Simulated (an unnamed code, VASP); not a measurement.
# Al2PtSe4S (1T-PtSSe under alpha-Al2Se3 ferroelectric layer, AA'): VASP beside the unnamed code, part 2 of 2

One calculation is typed for both programs; each brings its own data sets. How far apart do they land? Of the first pair: The structure shown is the start of the unnamed-code relaxation below; VASP solves that cell, so the two are compared at the walk's first step.

VASP 6.6.1 and the unnamed code.

So far: The structure; the unnamed code: relaxation, PBE with D3(BJ).

## 3. VASP: single point, PBE with D3(BJ), start cell, pair 1

Level of this step: PBE with D3(BJ); plane waves and PAW (Se, Pt, S, Al) (VASP).

The same cell, functional, mesh and smearing now go to VASP, with its own data sets.

Lines of VASP's logs that name or quote its potential files are left out.

Input file INCAR:

```
SYSTEM = Al2PtSe4S
PREC = Accurate
ENCUT = 400
EDIFF = 1E-06
NELM = 120
ISMEAR = -1
SIGMA = 0.05
LREAL = .FALSE.
ALGO = Normal
GGA = PE
IVDW = 12
NBANDS = 31
LASPH = .TRUE.
LORBIT = 11
LWAVE = .FALSE.
LCHARG = .FALSE.
ISIF = 2
LDIPOL = .TRUE.
IDIPOL = 3
DIPOL = 0.5 0.5 0.498
LVHAR = .TRUE.
GGA_COMPAT = .FALSE.
EFERMI = MIDGAP
NELMDL = -8
KPAR = 2
```

Input file POSCAR:

```
Al2PtSe4S
1.0
    3.7250000000      0.0000000000      0.0000000000
   -1.8625000000      3.2259450000      0.0000000000
    0.0000000000      0.0000000000     54.5845260000
Se Pt S Al
4 1 1 2
Direct
    0.6666666667      0.3333333333      0.3920525022
    0.3333333333      0.6666666667      0.4868121050
    0.0000000000      0.0000000000      0.5542302410
    0.3333333333      0.6666666667      0.6079474978
    0.0000000000      0.0000000000      0.4145493542
    0.3333333333      0.6666666667      0.4309354633
    0.0000000000      0.0000000000      0.5100785340
    0.6666666667      0.3333333333      0.5850472348
```

Input file KPOINTS:

```
Automatic mesh
0
Gamma
12 12 1
0 0 0
```

The projector-augmented-wave data sets are Se, Pt, S and Al (PBE family, release 64).

Launch:

```console
> mpirun -np 2 vasp_std
```

Numbers of over 12 decimals in the logs are rounded to 6 here.

The log of the run:

```text
[banner, memory and clock lines left out]
running    2 mpi-ranks, on    1 nodes
 distrk:  each k-point on    1 cores,    2 groups
 distr:  one band on    1 cores,    1 groups

 POSCAR found type information on POSCAR SePtS Al
 POSCAR found :  4 types and       8 ions
 LDA part: xc-table for (Slater+PW92), standard interpolation
|                                                                             |
|           W    W    AA    RRRRR   N    N  II  N    N   GGGG   !!!           |
|           W    W   A  A   R    R  NN   N  II  NN   N  G    G  !!!           |
|           W    W  A    A  R    R  N N  N  II  N N  N  G       !!!           |
|           W WW W  AAAAAA  RRRRR   N  N N  II  N  N N  G  GGG   !            |
|           WW  WW  A    A  R   R   N   NN  II  N   NN  G    G                |
|           W    W  A    A  R    R  N    N  II  N    N   GGGG   !!!           |
|                                                                             |
|     One of the lattice vectors is very long (>50 A), but AMIN is rather     |
|     large. This can spoil convergence since charge sloshing might occur     |
|     along the long lattice vector. If problems with convergence are         |
|     observed, try to decrease AMIN to a smaller value (e.g. 0.01).          |
|     Note: This warning only applies if the self-consistency cycle is        |
|     used.                                                                   |
|                                                                             |

 POSCAR, INCAR and KPOINTS ok, starting setup
 FFT: planning ... GRIDC
 FFT: planning ... GRID_SOFT
 FFT: planning ... GRID
 WAVECAR not read
 entering main loop
       N       E                     dE             d eps       ncg     rms          rms(c)
DAV:   1     0.344510593692E+03    0.34451E+03   -0.12817E+04  1194   0.866E+02
DAV:   2     0.155161557041E+02   -0.32899E+03   -0.31381E+03  1817   0.182E+02
DAV:   3    -0.361534069857E+02   -0.51670E+02   -0.50316E+02  1471   0.809E+01
DAV:   4    -0.379047277172E+02   -0.17513E+01   -0.17389E+01  1545   0.177E+01
DAV:   5    -0.379459872884E+02   -0.41260E-01   -0.41227E-01  1546   0.256E+00
DAV:   6    -0.379473183919E+02   -0.13311E-02   -0.13310E-02  1654   0.492E-01
DAV:   7    -0.379473698166E+02   -0.51425E-04   -0.51424E-04  1618   0.871E-02
DAV:   8    -0.379473722646E+02   -0.24481E-05   -0.24479E-05  1526   0.168E-02    0.185E+01
DAV:   9    -0.363574105262E+02    0.15900E+01   -0.76855E+00  1437   0.224E+01    0.127E+01
DAV:  10    -0.362545399185E+02    0.10287E+00   -0.34651E+00  1390   0.133E+01    0.448E+00
DAV:  11    -0.361155780787E+02    0.13896E+00   -0.47852E-01  1468   0.647E+00    0.106E+00
DAV:  12    -0.361181323126E+02   -0.25542E-02   -0.11839E-01  1403   0.208E+00    0.392E-01
DAV:  13    -0.361148583976E+02    0.32739E-02   -0.31022E-02  1494   0.146E+00    0.359E-01
DAV:  14    -0.361144330379E+02    0.42536E-03   -0.11678E-02  1487   0.100E+00    0.212E-01
[...]
DAV:  23    -0.361133373590E+02   -0.50176E-04   -0.38948E-06  1131   0.552E-03    0.187E-03
DAV:  24    -0.361133569364E+02   -0.19577E-04   -0.88034E-07  1121   0.381E-03    0.132E-03
DAV:  25    -0.361133752588E+02   -0.18322E-04   -0.54123E-07  1000   0.207E-03    0.596E-04
DAV:  26    -0.361133831409E+02   -0.78821E-05   -0.84646E-08   934   0.109E-03    0.349E-04
DAV:  27    -0.361133887100E+02   -0.55691E-05   -0.47888E-08   870   0.602E-04    0.303E-04
DAV:  28    -0.361133937438E+02   -0.50338E-05   -0.70207E-08   906   0.600E-04    0.300E-04
DAV:  29    -0.361133947439E+02   -0.10000E-05   -0.17971E-08   855   0.505E-04    0.218E-04
DAV:  30    -0.361133956078E+02   -0.86391E-06   -0.13549E-08   841   0.317E-04
   1 F= -.38563989E+02 E0= -.38560603E+02  d E =-.677167E-02
```

From OUTCAR (step 3):

```text
ion  position               nearest neighbor table
   1  0.667  0.333  0.392-   5 2.48   5 2.48   5 2.48
   2  0.333  0.667  0.487-   7 2.50   7 2.50   7 2.50
   3  0.000  0.000  0.554-   7 2.41   8 2.73   8 2.73   8 2.73
   4  0.333  0.667  0.608-   8 2.49   8 2.49   8 2.49
   5  0.000  0.000  0.415-   6 2.33   6 2.33   6 2.33   1 2.48   1 2.48   1 2.48
   6  0.333  0.667  0.431-   5 2.33   5 2.33   5 2.33
   7  0.000  0.000  0.510-   3 2.41   2 2.50   2 2.50   2 2.50
   8  0.667  0.333  0.585-   4 2.49   4 2.49   4 2.49   3 2.73   3 2.73   3 2.73

  LATTYP: Found a hexagonal cell.
 ALAT       =     3.7250000000
 C/A-ratio  =    14.6535640268

 Subroutine GETGRP returns: Found  6 space group operations
 (whereof  6 operations were pure point group operations)

The static configuration has the point symmetry C_3v.

 Found     19 irreducible k-points:

   k-points           NKPTS =     19   k-points in BZ     NKDIM =     19   number of bands    NBANDS=     31

   dimension x,y,z NGX =    24 NGY =   24 NGZ =  360
   dimension x,y,z NGXF=    48 NGYF=   48 NGZF=  720

   ENCUT  =  400.0 eV  29.40 Ry    5.42 a.u.   6.07  6.07 89.01*2*pi/ulx,y,z

   NELECT =      46.0000    total number of electrons

 k-points in reciprocal lattice and weights: Automatic mesh
   0.00000000  0.00000000  0.00000000       0.007
   0.08333333  0.00000000  0.00000000       0.042
   0.16666667  0.00000000  0.00000000       0.042
   0.25000000  0.00000000  0.00000000       0.042
   0.33333333  0.00000000  0.00000000       0.042
   0.41666667  0.00000000  0.00000000       0.042
   0.50000000  0.00000000  0.00000000       0.021
   0.08333333  0.08333333  0.00000000       0.042
   0.16666667  0.08333333  0.00000000       0.083
[...]
0.33333333  0.25000000  0.00000000       0.083
   0.33333333  0.33333333  0.00000000       0.014

 dipolmoment           0.000000      0.000000      0.119784 electrons x Angstroem

 average (electrostatic) potential at core
       1 -62.0330       2 -61.1151       3 -60.0251       4 -59.6521       5 -78.2133
       6 -95.3330       7 -83.7973       8 -82.9339

 E-fermi :  -2.3974

 k-point     1 :       0.0000    0.0000    0.0000
  band No.  band energies     occupation
    ...
     19      -3.5756      2.00000
     20      -2.8630      1.99982
     21      -2.8630      1.99982
     22      -2.5286      1.86471
     23      -2.5286      1.86471
     24      -0.6070      0.00000
     25      -0.5392      0.00000
     26      -0.5392      0.00000
     27       0.4350      0.00000
     28       0.8807      0.00000
    ...

 k-point     2 :       0.0833    0.0000    0.0000
  band No.  band energies     occupation
    ...
     19      -3.4698      2.00000
     20      -3.3838      2.00000
     21      -3.0709      2.00000
     22      -2.8485      1.99976
     23      -2.4825      1.69172
     24      -1.0162      0.00000
     25      -0.6808      0.00000
     26      -0.2429      0.00000
     27       0.8153      0.00000
     28       1.1058      0.00000
    ...

 k-point     3 :       0.1667    0.0000    0.0000
  band No.  band energies     occupation
    ...
     19      -4.1308      2.00000
     20      -3.4747      2.00000
     21      -3.4485      2.00000
     22      -3.2539      2.00000
     23      -2.5230      1.84985
     24      -1.8512      0.00004
     25      -0.9159      0.00000
     26       0.1632      0.00000
     27       0.8030      0.00000
     28       1.4157      0.00000
    ...

 Edisp (eV)   -2.45059

  Total       2.04100     2.04100     0.53458     0.00000     0.00000     0.00000
  in kB       4.98541     4.98541     1.30578     0.00000     0.00000     0.00000
  external pressure =        3.76 kB  Pullay stress =        0.00 kB

  energy-cutoff  :      400.00
  volume of cell :      655.92
      direct lattice vectors                 reciprocal lattice vectors
     3.725000000  0.000000000  0.000000000     0.268456376  0.154993343  0.000000000
    -1.862500000  3.225945000  0.000000000     0.000000000  0.309986686  0.000000000
     0.000000000  0.000000000 54.584526000     0.000000000  0.000000000  0.018320210

 POSITION                                       TOTAL-FORCE (eV/Angst)
 -----------------------------------------------------------------------------------
      1.86250      1.07531     21.40000        -0.000000      0.000000     -1.080562
     -0.00000      2.15063     26.57241        -0.000000      0.000000      1.309786
      0.00000      0.00000     30.25239         0.000000      0.000000     -0.193114
     -0.00000      2.15063     33.18453         0.000000      0.000000     -0.247432
      0.00000      0.00000     22.62798        -0.000000      0.000000     -1.649975
     -0.00000      2.15063     23.52241         0.000000     -0.000000      2.226212
      0.00000      0.00000     27.84240        -0.000000      0.000000      0.103151
      1.86250      1.07531     31.93453         0.000000      0.000000     -0.468066
 -----------------------------------------------------------------------------------
    total drift:                               -0.000000     -0.000002      0.000276

  FREE ENERGIE OF THE ION-ELECTRON SYSTEM (eV)
  ---------------------------------------------------
  free  energy   TOTEN  =       -38.5639887707 eV

  energy  without entropy=      -38.5572170971  energy(sigma->0) =      -38.56060293

 vacuum level on the upper side and lower side of the slab         3.593         1.789

 total charge
# of ion       s       p       d       tot
------------------------------------------
    1        1.486   2.270   0.068   3.824
    2        1.473   2.376   0.031   3.880
    3        1.453   2.401   0.025   3.879
    4        1.462   2.401   0.028   3.891
    5        0.712   0.821   8.061   9.594
    6        1.360   2.308   0.000   3.668
    7        0.393   0.325   0.000   0.718
    8        0.361   0.312   0.000   0.673
--------------------------------------------------
tot          8.700  13.214   8.213  30.127

[... 3 further parts left out ...]
```

## 4. Differences

Known differences besides the potentials themselves: the unnamed code cuts the interaction across the vacuum, VASP repeats the sheet with a dipole correction (LDIPOL); the data sets hold 94 valence electrons in the unnamed code (on its default PAW (the set named soft_2) files) and 46 in VASP; the cutoff is 420 eV in the unnamed code and 400 eV in VASP. Total energies have different zeros and are not compared.

Forces (eV/Å; atoms numbered as in POSCAR):

| atom | unnamed code x, y, z | VASP x, y, z |
| --- | --- | --- |
| Se1 | 0.000, 0.000, -1.084 | 0.000, 0.000, -1.081 |
| Se2 | 0.000, 0.000, 1.316 | 0.000, 0.000, 1.310 |
| Se3 | 0.000, 0.000, -0.195 | 0.000, 0.000, -0.193 |
| Se4 | 0.000, 0.000, -0.257 | 0.000, 0.000, -0.247 |
| Pt5 | 0.000, 0.000, -1.670 | 0.000, 0.000, -1.650 |
| S6 | 0.000, 0.000, 2.251 | 0.000, 0.000, 2.226 |
| Al7 | 0.000, 0.000, 0.103 | 0.000, 0.000, 0.103 |
| Al8 | 0.000, 0.000, -0.464 | 0.000, 0.000, -0.468 |

The forces differ by 7.1 meV/Å r.m.s., which is 1.0 % of the r.m.s. force of 0.674 eV/Å (both taken over all components). Where the cell holds vacuum, a pressure given here is an average over it and none of the material.

## 5. The unnamed code: relaxation, PBE with D3(BJ)

This run makes the geometry at which the two programs are then compared.

The structure compared here is the end of the unnamed-code relaxation.

This is the run of step 2 again, met here at its other cell.

## 6. VASP: single point, PBE with D3(BJ), relaxed cell, pair 2

The same cell, functional, mesh and smearing now go to VASP, with its own data sets.

INCAR is that of step 3.

Input file POSCAR:

```
Al2PtSe4S
1.0
    3.6896023011      0.0000000000      0.0000000000
   -1.8448011505      3.1952893226      0.0000000000
    0.0000000000      0.0000000000     54.5845261088
Se Pt S Al
4 1 1 2
Direct
    0.6666666667      0.3333333333      0.3825468733
    0.3333333333      0.6666666667      0.4942442736
    0.0000000000      0.0000000000      0.5579388653
    0.3333333333      0.6666666667      0.6097979357
    0.0000000000      0.0000000000      0.4065896507
    0.3333333333      0.6666666667      0.4282137625
    0.0000000000      0.0000000000      0.5155456208
    0.6666666667      0.3333333333      0.5867759243
```

KPOINTS is that of step 3.

Launch:

```console
> mpirun -np 2 vasp_std
```

The log of the run:

```text
[banner, memory and clock lines left out]
running    2 mpi-ranks, on    1 nodes
[...]
LDA part: xc-table for (Slater+PW92), standard interpolation
 [... a notice as in an earlier step ...]

 POSCAR, INCAR and KPOINTS ok, starting setup
[...]
entering main loop
       N       E                     dE             d eps       ncg     rms          rms(c)
DAV:   1     0.338444903430E+03    0.33844E+03   -0.12795E+04  1202   0.864E+02
DAV:   2     0.138081898542E+02   -0.32464E+03   -0.31034E+03  1809   0.182E+02
DAV:   3    -0.368421551589E+02   -0.50650E+02   -0.49553E+02  1463   0.803E+01
DAV:   4    -0.385361764524E+02   -0.16940E+01   -0.16834E+01  1543   0.175E+01
[...]
DAV:  29    -0.368206538237E+02   -0.25839E-05   -0.41839E-08   897   0.567E-04    0.183E-04
DAV:  30    -0.368206550702E+02   -0.12465E-05   -0.21303E-08   862   0.370E-04    0.180E-04
DAV:  31    -0.368206556157E+02   -0.54548E-06   -0.12029E-08   841   0.399E-04
   1 F= -.39224736E+02 E0= -.39221797E+02  d E =-.587893E-02
```

Parts of OUTCAR (step 6):

```text
 Edisp (eV)   -2.40408

  Total      -0.07386    -0.07386    -0.02376    -0.00000     0.00000     0.00000
  in kB      -0.18389    -0.18389    -0.05915    -0.00000     0.00000     0.00000
  external pressure =       -0.14 kB  Pullay stress =        0.00 kB

 POSITION                                       TOTAL-FORCE (eV/Angst)
 -----------------------------------------------------------------------------------
      1.84480      1.06510     20.88114         0.000000     -0.000000      0.003979
     -0.00000      2.13019     26.97809         0.000000     -0.000000     -0.010387
      0.00000      0.00000     30.45483         0.000000      0.000000      0.004111
     -0.00000      2.13019     33.28553         0.000000     -0.000000      0.011020
      0.00000      0.00000     22.19350        -0.000000      0.000000      0.024606
     -0.00000      2.13019     23.37385        -0.000000      0.000000     -0.028369
      0.00000      0.00000     28.14081         0.000000     -0.000000     -0.001953
      1.84480      1.06510     32.02889         0.000000     -0.000000     -0.003007
 -----------------------------------------------------------------------------------
    total drift:                               -0.000000     -0.000001     -0.000676

  FREE ENERGIE OF THE ION-ELECTRON SYSTEM (eV)
  ---------------------------------------------------
  free  energy   TOTEN  =       -39.2247361137 eV

  energy  without entropy=      -39.2188571812  energy(sigma->0) =      -39.22179665

[... 1 part as in an earlier step ...]

[... 2 further parts left out ...]
[key lines of the parts left out:]
E-fermi :  -2.4552
```

## 7. Differences

What differs besides the data sets and the points named for the pairs above, as far as they apply: the data sets hold 94 valence electrons in the unnamed code (on its default PAW (the set named soft_2) files) and 46 in VASP. Total energies have different zeros and are not compared.

The two programs side by side:

```
              quantity  unnamed  VASP  difference
gap on the k mesh (eV)   0.179  0.182      -0.003
```

The largest component of a force difference here is 29 meV/Å. A gap on the mesh is an upper bound, since the band edges may lie between its points; neither run holds spin-orbit coupling, which can move the band edges of a compound of Pt. Where the cell holds vacuum, a pressure given here is an average over it and none of the material.

## 8. What came out

```json
{"r.m.s. force difference (single point, PBE with D3(BJ), start cell, pair 1)": "1.0 % of the r.m.s. force", "difference in gap on the k mesh (single point, PBE with D3(BJ), relaxed cell, pair 2)": "-0.0031 eV", "r.m.s. force difference (single point, PBE with D3(BJ), relaxed cell, pair 2)": "8.4 meV/Å"}
```

The r.m.s. force difference is 8.4 meV/Å (single point, PBE with D3(BJ), relaxed cell, pair 2), within the 12 meV/Å picked in this series as the mark of a large difference. The data sets hold unlike numbers of valence electrons (94 in the unnamed code and 46 in VASP), so part of the differences may come from the potentials. Such differences can come from data sets, numerical settings and the points named under the comparisons, not from the functional's error against experiment.

[Lines on the potential files, build, host, timing and source positions are cut from VASP's logs without a mark.]

[Logs are printed without paths, hosts, clocks, repeated set-up lines and the standing remarks that a program may print on its own settings, such as how far it seeks lower states.]

[Hosts, paths, dates, database ids (printed as entryN), source tags and the programs' standing remarks are cut or masked in the printed files.]

[VASP runs that did not converge can be left out without a line of their own.]
